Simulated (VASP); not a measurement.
OSZICAR of a VASP run on BN:

**OSZICAR**
```
       N       E                     dE             d eps       ncg     rms          rms(c)
DAV:   1    -0.171575216255E+03   -0.17158E+03   -0.42837E-06  1692   0.147E-02    0.253E-03
DAV:   2    -0.171575216086E+03    0.16938E-06   -0.57801E-07  1129   0.532E-03    0.130E-03
DAV:   3    -0.171575216024E+03    0.61789E-07   -0.42435E-07  1124   0.433E-03    0.537E-04
DAV:   4    -0.171575216027E+03   -0.30341E-08   -0.14193E-07  1063   0.223E-03
   1 F= -.17157522E+03 E0= -.17157522E+03  d E =-.573925E-19
```

### Question
Which electronic solver shows in the log?

### Answer
It is blocked Davidson (ALGO = Normal, or the opening steps of other solvers). The INCAR had ALGO = Normal.

### Question
Can the final energy be trusted as converged?

### Answer
The calculation finished and met its thresholds. It stopped with EDIFF = 1E-6, NELM = 100 (PBE GGA, plane waves, VASP's PBE PAW potentials (set 64)).  At this cut-off the stress carries a Pulay error, which pulls relaxed volumes low.

The cell is a thin slab with vacuum, built from BN (wurtzite, a metastable high-pressure form): (100) face.
